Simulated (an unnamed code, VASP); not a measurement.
## Ni (Ni(111) film of 2 layers): VASP beside the unnamed code

Wanted: the spread between two codes on one cell, functional and k mesh. Of the first pair: The structure shown is the start of the unnamed-code relaxation below; VASP solves that cell, so the two are compared at the walk's first step.

Method: plane waves, with VASP 6.6.1 beside it; PBE, in the unnamed code.

### 1. Starting point

The cell holds 2 atoms: 2 Ni. Cell: a = 2.489 Å, b = 2.489 Å, c = 27.865 Å, α = 90.0°, β = 90.0°, γ = 120.0°. It derives from Ni. Vacuum lies along c. The height across the vacuum is the one that the program set for its solve, not the one typed.

### 2. The unnamed code: relaxation, PBE

The unnamed code runs on its default PAW (the set named soft_2) files.

The two programs are compared at the cell with which this relaxation starts, whose forces are those of its first step.

Contents of input.yaml:

```yaml
crystal:
  lattice:
    - [2.48902, 0.0, 0.0]
    - [-1.24451, 2.15555, 0.0]
    - [0.0, 0.0, 13.03227]
  atoms:
    - { symbol: Ni, position: [0.0, 0.0, 0.42202922], spin: 0.78 }
    - { symbol: Ni, position: [0.33333333, 0.66666667, 0.57797078], spin: 0.78 }
  periodic: [true, true, false]
kpoints:
  mp_grid: { grid: [15, 15, 1] }
hamiltonian:
  xc: pbe
scf:
  occupations: { method: gaussian, width: 0.1 }
output:
  forces: true
  stress: true
  eigenvalues: true
  populations: true
magnetization:
  spin_polarized: true
relax:
  adjacent_minimum: "off"
  f_tol: 0.005
  max_steps: 80
  cell: { stress_2d_tol: 0.02 }
```

Started as:

```sh
> dft run input.yaml --threads 4 --pin off --max-ram 16384MiB --backend cpu --events-out ev --progress --plain --runs-dir out
```

Numbers of over 12 decimals in the logs are rounded to 6 here.

Log:

```text
Warning: crystal.periodic: the lattice vector that does not repeat stood 0.000° off the slab's normal, 13.032 Å along it as the deck builds it. The run solves the slab on a vector along the normal, 27.865 Å long, with every atom where it was (on the deck's vector they left 11.00 Å outside them, and the widest stretch free of ions among them is 2.03 Å). A fractional position that the run reports is one of the run's ce [...]
crystal.periodic: the lattice vector that does not repeat stood 0.000° off the slab's normal, 13.032 Å along it as the deck builds it. The run solves the slab on a vector along the normal, 27.865 Å long, with every atom where it was (on the deck's vector they left 11.00 Å outside them, and the widest stretch free of ions among them is 2.03 Å). A fractional position that the run reports is one of the run's cell, which [...]
Engine: dft, aarch64-unknown-linux-gnu
Pseudopotentials: kind: paw
Pseudopotential: Ni, paw, valence charge 18, recommended cutoff 420 eV (normal), Ni.paw
Functional definition: PBE
  parameter kappa = 0.804
  parameter beta = 0.066725
  exchange = pbe_x(kappa = kappa, mu = beta*pi^2/3)
  correlation = pbe_c(beta = beta)
Crystal: 2 atoms, lattice volume = 149.499 Å³
Basis set: ecut = 420 eV, 2787 PW (Γ), exchange–correlation on 36×36×384 points (8 copies of the dense FFT grid, shifted against one another)
Bands: 23, of which v1, the nominal top of the filled ones, is band 18 counted from 1 (17 counted from 0)
Symmetry: 12 space group operations
Space group: P-3m1 (ITA 164), of the structure as read, at distance tolerance 5.3e-5 Å
Magnetic group: BNS 164.85 (UNI 1315), of the structure as read, at distance tolerance 5.3e-5 Å
k-points: 27 of 225
Non-local potential: Ni, projectors of the file, l = 0: 3, l = 1: 2, l = 2: 3, l = 3: 1
PAW form: soft (Blöchl's): semilocal exchange-correlation on the pseudo side does not see the compensation charge
PAW one-centre angular grid: Ni, 590 points (default); XC on 64 Gauss nodes
Initial density: superposition of atomic densities (neutral atoms: chi_scale 0, normalization atom)
Starting moments: Σ|m| = 1.56 μB on 2 of 2 sites
Initial wavefunctions: pseudopotential atomic-orbital guess
Functional: x = pbe(κ = 0.804, μ = 0.219515), c = pbe(β = 0.066725)
SCF iter   1: F=—  HF=-11676.187134 eV  |F-HF|=—  |Δ(HF+E_count)|=         —  Δρ=1.36e-2 (↑1.01e-2 ↓1.36e-2)  dr2=1.35e0  dr2_m=1.07e-1  M=1.593 μB ∫|m|=1.688 μB  β_m=0.30  ethr=3.10e-3  ⟨swp⟩=13.1  Hψ=9544  notcnv=0
Mixer restart at iter 1: flushing history
preconditioner: auto → LDOS  [metal: Δε(μ)=0.017 eV  Ē_g=6.967 eV  σ=0.100 eV  W_gap=0.10  n_scr=18 (ndim 8)  ℏωp=13.6 eV  f_vac=0.777  D(μ)=5.16/eV (n_scr^D=22)]
spin=Collinear: LDOS preconditioning applied to the charge; magnetization (m = ρ↑ − ρ↓) channel mixes plain (no charge-response kernel on spin).
[...]
iter 1 solved again at ethr=5.96e-9 eV; its pass at ethr=3.10e-3 eV (dr2=2.15e-6 eV) is discarded
SCF iter   1: F=—  HF=-11678.210106 eV  |F-HF|=—  |Δ(HF+E_count)|=         —  Δρ=2.69e-5 (↑2.35e-5 ↓2.69e-5)  dr2=1.90e-6  dr2_m=1.70e-7  M=1.454 μB ∫|m|=1.660 μB  β_m=0.65  ethr=5.96e-9  ⟨swp⟩=4.1  Hψ=7848  notcnv=0
preconditioner: auto → LDOS  [metal: Δε(μ)=0.008 eV  Ē_g=7.211 eV  σ=0.100 eV  W_gap=0.04  n_scr=12 (ndim 8)  ℏωp=13.9 eV  f_vac=0.790  D(μ)=3.67/eV (n_scr^D=18)]
spin=Collinear: LDOS preconditioning applied to the charge; magnetization (m = ρ↑ − ρ↓) channel mixes plain (no charge-response kernel on spin).
SCF iter   2: F=—  HF=-11678.210106 eV  |F-HF|=—  |Δ(HF+E_count)|=   3.71e-7  Δρ=1.67e-5 (↑7.91e-6 ↓1.67e-5)  dr2=4.98e-7  dr2_m=4.31e-8  M=1.454 μB ∫|m|=1.660 μB  β_m=0.42  ethr=5.29e-9  ⟨swp⟩=3.0  Hψ=2332  notcnv=0
SCF iter   3: F=—  HF=-11678.210106 eV  |F-HF|=—  |Δ(HF+E_count)|=   7.90e-8  Δρ=6.59e-6 (↑5.47e-6 ↓6.59e-6)  dr2=3.64e-8  dr2_m=2.42e-8  M=1.454 μB ∫|m|=1.660 μB  β_m=0.49  ethr=1.38e-9  ⟨swp⟩=2.5  Hψ=2004  notcnv=0
SCF iter   4: F=—  HF=-11678.210106 eV  |F-HF|=—  |Δ(HF+E_count)|=   9.82e-8  Δρ=3.72e-6 (↑1.03e-6 ↓3.72e-6)  dr2=1.47e-8  dr2_m=5.30e-9  M=1.454 μB ∫|m|=1.660 μB  β_m=0.46  ethr=1.01e-10  ⟨swp⟩=3.4  Hψ=2525  notcnv=0
SCF iter   5: F=—  HF=-11678.210106 eV  |F-HF|=—  |Δ(HF+E_count)|=   3.08e-8  Δρ=1.64e-6 (↑1.08e-6 ↓1.64e-6)  dr2=9.61e-10  dr2_m=2.12e-9  M=1.454 μB ∫|m|=1.660 μB  β_m=0.73  ethr=4.08e-11  ⟨swp⟩=3.3  Hψ=2482  notcnv=0
SCF iter   6: F=-11678.210106 eV  HF=-11678.210106 eV  |F-HF|=8.79e-10  |Δ(HF+E_count)|=   3.02e-8  Δρ=4.64e-7 (↑1.14e-7 ↓4.64e-7)  dr2=1.62e-10  dr2_m=6.97e-11  M=1.454 μB ∫|m|=1.660 μB  ethr=2.67e-12  ⟨swp⟩=6.5  Hψ=7433  notcnv=0
SCF 6 converged in 6 iterations: F = -11678.210106 eV  dr2 = 1.62e-10
relax step   6: F+E_penalty+E_count = -11678.21010636 eV  Δ(F+E_penalty+E_count) = +1.190e-6 eV  max|allowed force component| = 9.226e-5 eV/Å  Δτ_max = 0.0002 Å  P = -0.002 N/m  Ω = 142.005 Å³  energy of the carried Pulay correction = -4.233e-6 eV  fix = [c, alpha, beta]  reactions: c -0.000 N/m  (6 SCF iters, dr2 threshold 3.10e-9 eV, accepted)
iter 1 solved again at ethr=4.25e-6 eV; its pass at ethr=3.10e-3 eV (dr2=1.53e-3 eV) is discarded
SCF iter   1: F=—  HF=-11678.208004 eV  |F-HF|=—  |Δ(HF+E_count)|=         —  Δρ=6.59e-5 (↑6.59e-5 ↓5.40e-5)  dr2=4.43e-7  dr2_m=5.54e-8  M=1.454 μB ∫|m|=1.660 μB  β_m=0.65  ethr=4.25e-6  ⟨swp⟩=4.8  Hψ=12861  notcnv=0
eigensolver tolerance schedule: the retry pair's looser diagonalisation over-reported the residual by 3455.86 of it (diagonalisation noise at an unbounded share of the residual, at the tolerance the schedule requests for it); recorded, not acted on — ethr = c·dr2/N_el stays at c = 1.0e-1
preconditioner: auto → LDOS  [metal: Δε(μ)=0.008 eV  Ē_g=7.181 eV  σ=0.100 eV  W_gap=0.04  n_scr=12 (ndim 8)  ℏωp=13.9 eV  f_vac=0.790  D(μ)=3.67/eV (n_scr^D=18)]
spin=Collinear: LDOS preconditioning applied to the charge; magnetization (m = ρ↑ − ρ↓) channel mixes plain (no charge-response kernel on spin).
SCF iter   2: F=—  HF=-11678.209614 eV  |F-HF|=—  |Δ(HF+E_count)|=   1.61e-3  Δρ=2.33e-5 (↑2.33e-5 ↓1.93e-5)  dr2=9.17e-8  dr2_m=7.03e-9  M=1.454 μB ∫|m|=1.661 μB  β_m=0.60  ethr=1.23e-9  ⟨swp⟩=5.1  Hψ=4279  notcnv=0
SCF iter   3: F=—  HF=-11678.209971 eV  |F-HF|=—  |Δ(HF+E_count)|=   3.57e-4  Δρ=8.57e-6 (↑8.57e-6 ↓7.48e-6)  dr2=4.89e-8  dr2_m=8.43e-10  M=1.454 μB ∫|m|=1.660 μB  β_m=0.54  ethr=2.55e-10  ⟨swp⟩=4.2  Hψ=3270  notcnv=0
SCF iter   4: F=—  HF=-11678.210058 eV  |F-HF|=—  |Δ(HF+E_count)|=   8.69e-5  Δρ=9.10e-7 (↑9.10e-7 ↓8.41e-7)  dr2=1.55e-9  dr2_m=3.63e-11  M=1.454 μB ∫|m|=1.661 μB  β_m=0.51  ethr=1.36e-10  ⟨swp⟩=3.4  Hψ=2603  notcnv=0
SCF iter   5: F=—  HF=-11678.210061 eV  |F-HF|=—  |Δ(HF+E_count)|=   3.64e-6  Δρ=2.42e-7 (↑1.95e-7 ↓2.42e-7)  dr2=4.42e-10  dr2_m=1.51e-11  M=1.454 μB ∫|m|=1.661 μB  β_m=0.75  ethr=4.30e-12  ⟨swp⟩=3.3  Hψ=2657  notcnv=0
SCF iter   6: F=—  HF=-11678.210062 eV  |F-HF|=—  |Δ(HF+E_count)|=   2.50e-7  Δρ=1.60e-7 (↑1.17e-7 ↓1.60e-7)  dr2=1.99e-10  dr2_m=1.64e-12  M=1.454 μB ∫|m|=1.661 μB  β_m=0.64  ethr=1.23e-12  ⟨swp⟩=3.0  Hψ=2278  notcnv=0
SCF iter   7: F=—  HF=-11678.210108 eV  |F-HF|=—  |Δ(HF+E_count)|=   4.63e-5  Δρ=1.65e-7 (↑1.65e-7 ↓1.44e-7)  dr2=1.92e-11  dr2_m=2.81e-11  M=1.454 μB ∫|m|=1.660 μB  β_m=0.63  ethr=1.00e-12  ⟨swp⟩=5.0  Hψ=3128  notcnv=0
SCF iter   8: F=—  HF=-11678.210108 eV  |F-HF|=—  |Δ(HF+E_count)|=   2.08e-9  Δρ=1.35e-7 (↑1.35e-7 ↓1.18e-7)  dr2=1.12e-11  dr2_m=1.89e-11  M=1.454 μB ∫|m|=1.660 μB  β_m=0.81  ethr=1.00e-12  ⟨swp⟩=1.2  Hψ=1285  notcnv=0
SCF iter   9: F=—  HF=-11678.210108 eV  |F-HF|=—  |Δ(HF+E_count)|=   2.09e-9  Δρ=1.83e-8 (↑9.30e-9 ↓1.83e-8)  dr2=1.70e-12  dr2_m=1.61e-13  M=1.454 μB ∫|m|=1.660 μB  β_m=0.87  ethr=1.00e-12  ⟨swp⟩=2.3  Hψ=1679  notcnv=0
SCF iter  10: F=-11678.210108 eV  HF=-11678.210108 eV  |F-HF|=1.31e-10  |Δ(HF+E_count)|=  1.64e-11  Δρ=1.46e-8 (↑9.08e-9 ↓1.46e-8)  dr2=6.09e-13  dr2_m=5.68e-14  M=1.454 μB ∫|m|=1.660 μB  ethr=1.00e-12  ⟨swp⟩=10.7  Hψ=8519  notcnv=0
SCF 7 converged in 10 iterations: F = -11678.210108 eV  dr2 = 6.09e-13
relax step   7: F+E_penalty+E_count = -11678.21010786 eV  Δ(F+E_penalty+E_count) = -1.499e-6 eV  max|allowed force component| = 9.146e-5 eV/Å  Δτ_max = 0.0000 Å  P = -0.002 N/m  Ω = 142.005 Å³  fix = [c, alpha, beta]  reactions: c -0.000 N/m  stress off target by 2.03e-3 N/m on what of the cell is left free  SCF on the basis re-selected at this cell (its energy is not comparable with the rows above)  (10 SCF iters)
basis re-selected at this cell: Δ(F+E_penalty+E_count) = -1.499e-6 eV, ΔP = +0.000 N/m vs the last step (what re-selecting the basis moved, of the pressure what is left beyond the Pulay correction that the steps carried, after the strain that the cell walked since its last selection, with what the two solves' SCF thresholds leave and, on support functions, any second-order correction that the steps lacked; it is no m [...]
SCF converged after 10 iterations
Magnetization: 1.4541 μB (18.7271 up, 17.2729 down)
Absolute magnetization: 1.6620 μB (∫|ρ↑−ρ↓|, with the PAW one-centre terms)
Spin contamination: 0.0219 ħ² per cell (⟨S²⟩ above its minimum at these occupations)
Per-site moments (μB) at R_I (Å): [(0.770257, 1.000656), (0.770257, 1.000656)]
Free energy (F): -11678.210108 eV
Harris-Foulkes:  -11678.210108 eV  (|F-HF|=1.31e-10)
Internal energy: -11678.191763 eV  (E = F + TS)
E sigma→0 (E₀):  -11678.200936 eV
Entropy (-TS):   -0.018345 eV (-9.172 meV/atom)
Fermi energy:    -5.064102 eV
--- Per-component energies (eV) ---
  E_band       = -1399.504025
  E_kinetic    = 563.526245
  E_local      = -139128.389417  (includes V_loc(G=0)·N_el)
  E_nonlocal   = 1274.559057
  E_hartree    = 68581.057727
  E_xc         = -167.773415
  E_vxc        = -216.144737  (∫ρ·V_xc dr)
  E_paw        = -3262.065876  (= ΣΔE_a)
  E_vpaw       = -1055.171951  (= ΣTr[D̂ρ^β])
  E_aug_tail   = 0.001108  (compensation charges beyond the density's cutoff)
  E_ewald      = 60460.892807
  E_smearing   = -0.018345  (= −TS)
  E_closure    = 0.000000  (closes the sum)
  Σ components = -11678.210108   (vs F -11678.210108, Δ=0.00e0)
--- Forces (eV/Å), atoms counted from 1 ---
  atom   1  Ni    -0.00000000     0.00000000     0.00009146
  atom   2  Ni    -0.00000000    -0.00000000    -0.00009146
  max |Σ_I F_I| component: 2.31e-18 eV/Å
--- 2D stress c σ (N/m, compression-positive) ---
       -0.002026       0.000000      -0.000000
        0.000000      -0.002026      -0.000000
       -0.000000      -0.000000      -0.000000
  P = ½ c Tr σ = -0.0020 N/m
--- Band table (eV; the first three rows and the last of 54) ---
  k-point 0 ↑: bands = [... 14 lower, -7.3623, -6.7312, -6.1755, -6.1755, -5.7498, -5.7498, -4.7903, -0.4035, ... 1 higher]
  k-point 1 ↑: bands = [... 14 lower, -7.2996, -6.7957, -6.2014, -6.1320, -5.9974, -5.7469, -4.3087, -0.2623, ... 1 higher]
  k-point 2 ↑: bands = [... 14 lower, -7.1208, -6.9457, -6.5012, -6.2624, -5.7438, -5.7239, -3.4138, 0.1610, ... 1 higher]
  k-point 26 ↓: bands = [... 14 lower, -6.7215, -5.6341, -5.0478, -5.0478, 1.0657, 1.4406, 1.4406, 4.0255, ... 1 higher]
--- Relaxed structure (5 steps of the walk, 5 accepted, 2 SCFs on fresh bases) ---
  F+E_penalty+E_count = -11678.21010786 eV   max|allowed force component| = 9.146e-5 eV/Å   (the final SCF, on the basis selected at the relaxed cell)
  cell:  # Å, volume = 142.0052 Å³
    - [2.425832, 0.0, 0]
    - [-1.212916, 2.100832, 0]
    - [0, 0, 27.864545]
  atoms:
    - { symbol: Ni, position: [3.254776687851859e-17, -2.312964641528914e-17, 0.197785] }
    - { symbol: Ni, position: [0.333333, 0.666667, 0.269916] }
--- Löwdin populations: 2 sites ---
  site symbol       q [e]    m [muB]
     0     Ni     17.7917     0.7642
     1     Ni     17.7917     0.7642
  spilling = 0.011574 (of n_electrons = 36.000000)
```

It took 28 s on 4 threads of Arm Neoverse V1, shared host; peak memory 0.55 GiB.

In the SCF lines HF is the Harris–Foulkes energy and dr2 the Hartree energy of the density residual, in eV; the loop may stop once dr2 is under the threshold and the program's other checks hold. Hψ counts applications of the Hamiltonian.

[end of part 1 of 2]

[Lines on the potential files, build, host, timing and source positions are cut from VASP's logs without a mark.]

[Logs are printed without paths, hosts, clocks, repeated set-up lines and the standing remarks that a program may print on its own settings, such as how far it seeks lower states.]

[Hosts, paths, dates, database ids (printed as entryN), source tags and the programs' standing remarks are cut or masked in the printed files.]

[VASP runs that did not converge can be left out without a line of their own.]
